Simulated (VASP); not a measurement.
Computed with PBE GGA, VASP's PBE PAW potentials (set 64) (plane waves; VASP).

Input for VASP

KPOINTS:
```
Regular mesh
0
Gamma
 4 4 4
```

INCAR:
```
ALGO = Exact
EDIFF = 1E-8
ENCUT = 500
GGA = PE
ISMEAR = 0
LASPH = T
LCHARG = F
LOPTICS = T
LREAL = F
LWAVE = T
NBANDS = 160
NELM = 1
PREC = Normal
SIGMA = 0.01
SYSTEM = GaN
```

POSCAR:
```
GaN
1
    0.0000000000     2.2897400000     2.2897400000
    2.2897400000     0.0000000000     2.2897400000
    2.2897400000     2.2897400000     0.0000000000
Ga N
1 1
Direct
  0.0000000000   0.0000000000   0.0000000000
  0.2500000000   0.2500000000   0.2500000000
```

POTCAR, in this order: Ga_d_GW N_GW_new (PBE.64 set). Program: vasp_std. Read from the step before: WAVECAR.

Output

OUTCAR:
```
 ion  position               nearest neighbor table
   1  0.000  0.000  0.000-   2 1.98   2 1.98   2 1.98   2 1.98
   2  0.250  0.250  0.250-   1 1.98   1 1.98   1 1.98   1 1.98
  LATTYP: Found a face centered cubic cell.
 ALAT       =     4.5794800000
 Subroutine PRICEL returns:
 Original cell was already a primitive cell.
 Subroutine GETGRP returns: Found 24 space group operations
The static configuration has the point symmetry T_d .
The dynamic configuration has the point symmetry T_d .
 Subroutine INISYM returns: Found 24 space group operations
 Subroutine IBZKPT returns following result:
 Found      8 irreducible k-points:

 Following reciprocal coordinates:
            Coordinates               Weight
  0.000000  0.000000  0.000000      1.000000
  0.250000  0.000000  0.000000      8.000000
  0.500000  0.000000  0.000000      4.000000
  0.250000  0.250000  0.000000      6.000000
  0.500000  0.250000  0.000000     24.000000
 -0.250000  0.250000  0.000000     12.000000
  0.500000  0.500000  0.000000      3.000000
 -0.250000  0.500000  0.250000      6.000000
   k-points           NKPTS =      8   k-points in BZ     NKDIM =      8   number of bands    NBANDS=    160
...
```

File OSZICAR:
```
       N       E                     dE             d eps       ncg     rms          rms(c)
DIA:   1    -0.120818822338E+02   -0.12082E+02    0.00000E+00     0   0.000E+00
   1 F= -.12081882E+02 E0= -.12081882E+02  d E =-.228821E-61
 imaginary and real dielectric function
```

OUTCAR:
```


 plasma frequency squared (from intraband transitions) (eV^2)
  --------------------------------------------------------------------------------------
       0.000       0.000      -0.000
       0.000       0.000       0.000
      -0.000       0.000       0.000

 plasma frequency squared (from interband transitions, int dw w eps(2)(w)) (eV^2)
  --------------------------------------------------------------------------------------
     826.592       0.000      -0.000       0.000      -0.000      -0.000
      -0.000      -0.000     826.592       0.000      -0.000      -0.000
      -0.000       0.000      -0.000       0.000     826.592       0.000
```
(Selected blocks of OUTCAR.)

### OUTCAR
```
 val. band max:        5.2570650420   @ k =   0.0000   0.0000   0.0000

 cond. band min:       6.6557218155   @ k =   0.0000   0.0000   0.0000



 k-point     1 :       0.0000    0.0000    0.0000
  band No.  band energies     occupation
      1     -10.2887      2.00000
      2      -8.2469      2.00000
      3      -8.2469      2.00000
      4      -8.2469      2.00000
      5      -7.9774      2.00000
      6      -7.9774      2.00000
      7       5.2569      2.00000
      8       5.2571      2.00000
      9       5.2571      2.00000
     10       6.6557      0.00000
     11      15.2109      0.00000
     12      15.2109      0.00000
     13      15.2109      0.00000
     14      22.2001      0.00000
     15      23.6489      0.00000
     16      23.6490      0.00000
     17      23.6490      0.00000
     18      24.5119      0.00000
     19      24.5119      0.00000
     20      27.3318      0.00000
     21      36.9349      0.00000
     22      36.9350      0.00000
     23      36.9350      0.00000
     24      49.4147      0.00000
     25      49.4148      0.00000
     26      49.4148      0.00000
     27      50.1868      0.00000
     28      50.1868      0.00000
     29      50.1868      0.00000
     30      51.3898      0.00000
     31      51.3898      0.00000
     32      57.1633      0.00000
     33      61.8699      0.00000
     34      61.8700      0.00000
     35      61.8700      0.00000
     36      66.8422      0.00000
     37      68.0046      0.00000
     38      68.0047      0.00000
     39      68.0047      0.00000
     40      69.4251      0.00000
     41      69.4251      0.00000
     42      71.8800      0.00000
     43      71.8800      0.00000
     44      71.8800      0.00000
     45      73.0003      0.00000
     46      73.0003      0.00000
     47      73.0003      0.00000
     48      73.4162      0.00000
     49      73.4162      0.00000
     50      73.4162      0.00000
     51      74.8850      0.00000
     52      74.8850      0.00000
...
```

This step starts from the orbitals in WAVECAR and diagonalizes the Hamiltonian once, to get many empty bands.

The compound is GaN in the zinc blende structure, a metastable form; wurtzite is the usual one. This cell is one point of a volume scan, at 1.04 of the reference volume. The k-mesh is coarse (spacing up to 0.59 per Å, 2π included), so the numbers may not be converged in it.
